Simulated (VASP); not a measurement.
These are PBEsol GGA, VASP's PBE PAW potentials (set 64) (plane waves; VASP 6.6.1) values and carry that method's errors.

The input files of a VASP run:

### INCAR
```
! general
SYSTEM  = La
PREC    = Accurate
ENCUT   = 520
LREAL   = .FALSE.   ! projection in real space or not
LASPH   = .TRUE.   ! aspherical one-centre terms
ICHARG  = 11

! electronic loop
EDIFF   = 1E-7   ! SCF stop (eV)
NELM    = 100
ALGO    = Normal   ! blocked Davidson
LMAXMIX = 6   ! l cut-off of mixed one-centre charges

! smearing
ISMEAR  = 0
SIGMA   = 0.05   ! width (eV)

! functional
GGA     = PS   ! PBEsol

! output
LWAVE   = .FALSE.
LCHARG  = .FALSE.
LORBIT  = 11   ! lm-projected
```

**KPOINTS**
```
k-points along high-symmetry lines
10
Line-mode
Reciprocal
  0.000000   0.000000   0.000000 ! GAMMA
 -0.000000   0.500000   0.000000 ! M

 -0.000000   0.500000   0.000000 ! M
 -0.333333   0.666667   0.000000 ! K

 -0.333333   0.666667   0.000000 ! K
  0.000000   0.000000   0.000000 ! GAMMA

  0.000000   0.000000   0.000000 ! GAMMA
  0.000000   0.000000   0.500000 ! A

  0.000000   0.000000   0.500000 ! A
 -0.000000   0.500000   0.500000 ! L

 -0.000000   0.500000   0.500000 ! L
 -0.333333   0.666667   0.500000 ! H

 -0.333333   0.666667   0.500000 ! H
  0.000000   0.000000   0.500000 ! A

 -0.000000   0.500000   0.500000 ! L
 -0.000000   0.500000   0.000000 ! M

 -0.333333   0.666667   0.500000 ! H
 -0.333333   0.666667   0.000000 ! K
```

POSCAR:
```
La
3.6605760
  0.4999999884  -0.8660254404   0.0000000000
  0.4999999884   0.8660254404   0.0000000000
  0.0000000000   0.0000000000   3.1970409324
La
4
Cartesian
  0.0000000000   0.0000000000   1.5985204662
  0.0000000000   0.0000000000   0.0000000000
  0.4999999884   0.2886757241   0.7992602331
  0.4999999884  -0.2886757241   2.3977806993
```

POTCAR, in this order: La (PBE.64 set). Program: vasp_std. Read from the step before: CHGCAR.

What VASP printed:

### OUTCAR
```
 ion  position               nearest neighbor table
   1  0.000  0.000  0.500-   3 3.61   4 3.61   4 3.61   3 3.61   4 3.61   3 3.61
   2  0.000  0.000  0.000-   3 3.61   4 3.61   4 3.61   3 3.61   4 3.61   3 3.61
   3  0.333  0.667  0.250-   1 3.61   2 3.61   1 3.61   2 3.61   1 3.61   2 3.61
   4  0.667  0.333  0.750-   1 3.61   2 3.61   1 3.61   2 3.61   1 3.61   2 3.61
  LATTYP: Found a hexagonal cell.
 ALAT       =     3.6605760947
 C/A-ratio  =     3.1970408497
 Subroutine PRICEL returns:
 Original cell was already a primitive cell.
 Subroutine GETGRP returns: Found 24 space group operations
The static configuration has the point symmetry D_3d.
 The point group associated with its full space group is D_6h.
The dynamic configuration has the point symmetry D_3d.
 Subroutine INISYM returns: Found 24 space group operations
   k-points           NKPTS =     90   k-points in BZ     NKDIM =     90   number of bands    NBANDS=     26
   number of dos      NEDOS =    301   number of ions     NIONS =      4
   total plane-waves  NPLWV =  70560
   dimension x,y,z NGX =    28 NGY =   28 NGZ =   90
   dimension x,y,z NGXF=    56 NGYF=   56 NGZF=  180
   ions per type =               4
   PREC   = accura    normal or accurate (medium, high low for compatibility)
   ISTART =      0    job   : 0-new  1-cont  2-samecut
   ICHARG =     11    charge: 1-file 2-atom 10-const
   ISPIN  =      1    spin polarized calculation?
...
```

**OSZICAR**
```
       N       E                     dE             d eps       ncg     rms          rms(c)
DAV:   1     0.571215134718E+03    0.57122E+03   -0.15051E+04  4704   0.237E+03
DAV:   2     0.120139589102E+03   -0.45108E+03   -0.44581E+03  7136   0.455E+02
DAV:   3    -0.324450023228E+01   -0.12338E+03   -0.12226E+03  8584   0.285E+02
DAV:   4    -0.194761002350E+02   -0.16232E+02   -0.15913E+02  8672   0.104E+02
DAV:   5    -0.216427721622E+02   -0.21667E+01   -0.20978E+01  9184   0.342E+01
DAV:   6    -0.219529249506E+02   -0.31015E+00   -0.29659E+00  9048   0.120E+01
DAV:   7    -0.219967581950E+02   -0.43833E-01   -0.42651E-01  9048   0.390E+00
DAV:   8    -0.220038108813E+02   -0.70527E-02   -0.69389E-02  9112   0.141E+00
DAV:   9    -0.220050947196E+02   -0.12838E-02   -0.12728E-02  9072   0.459E-01
DAV:  10    -0.220053656032E+02   -0.27088E-03   -0.26959E-03  9144   0.175E-01
DAV:  11    -0.220054262825E+02   -0.60679E-04   -0.60434E-04  8008   0.643E-02
DAV:  12    -0.220054400112E+02   -0.13729E-04   -0.13650E-04  7112   0.276E-02
DAV:  13    -0.220054431387E+02   -0.31275E-05   -0.31044E-05  6520   0.113E-02
DAV:  14    -0.220054438211E+02   -0.68238E-06   -0.67597E-06  5056   0.567E-03
DAV:  15    -0.220054439751E+02   -0.15400E-06   -0.15102E-06  4760   0.372E-03
DAV:  16    -0.220054440069E+02   -0.31785E-07   -0.32400E-07  4568   0.230E-03
   1 F= -.22005444E+02 E0= -.22002949E+02  d E =-.498946E-02
```

**OUTCAR**
```
 val. band max:        8.7896343685   @ k =  -0.2222   0.6111   0.0000

 cond. band min:       8.8198230815   @ k =  -0.1111   0.2222   0.0000



 k-point     1 :       0.0000    0.0000    0.0000
  band No.  band energies     occupation
      1     -24.1283      2.00000
      2     -23.9847      2.00000
      3     -23.9766      2.00000
      4     -23.8258      2.00000
      5      -8.6941      2.00000
      6      -7.8305      2.00000
      7      -7.8254      2.00000
      8      -7.1238      2.00000
      9      -7.1238      2.00000
     10      -7.0045      2.00000
     11      -7.0045      2.00000
     12      -6.9921      2.00000
     13      -6.9921      2.00000
     14      -6.8683      2.00000
     15      -6.8683      2.00000
     16      -6.8191      2.00000
     17       5.4505      2.00000
     18       6.7244      2.00000
     19       6.8236      2.00000
     20       6.8253      2.00000
     21       9.2163      0.00000
     22       9.3722      0.00000
     23       9.8846      0.00000
     24       9.9288      0.00000
     25       9.9827      0.00000
     26      10.0056      0.00000

 k-point     2 :       0.0000    0.0556    0.0000
  band No.  band energies     occupation
      1     -24.1214      2.00000
      2     -23.9796      2.00000
      3     -23.9715      2.00000
      4     -23.8227      2.00000
      5      -8.6776      2.00000
      6      -7.8360      2.00000
      7      -7.8311      2.00000
      8      -7.1680      2.00000
      9      -7.1381      2.00000
     10      -7.0352      2.00000
     11      -7.0237      2.00000
     12      -7.0142      2.00000
     13      -7.0018      2.00000
     14      -6.9138      2.00000
     15      -6.8732      2.00000
     16      -6.8266      2.00000
     17       5.5451      2.00000
     18       6.8125      2.00000
     19       6.9138      2.00000
     20       6.9140      2.00000
     21       9.0661      0.00000
     22       9.2850      0.00000
     23       9.6022      0.00000
...
```

The density is held fixed in this step, so its total energy and stress have no physical meaning. La is a metal here: the number of filled bands changes along the path. The printed band maximum and minimum are only the highest filled and lowest empty states among the sampled k-points, and the space between them is no band gap.

The compound is La in the dhcp structure. It was relaxed first, which changed the volume by -9 %.
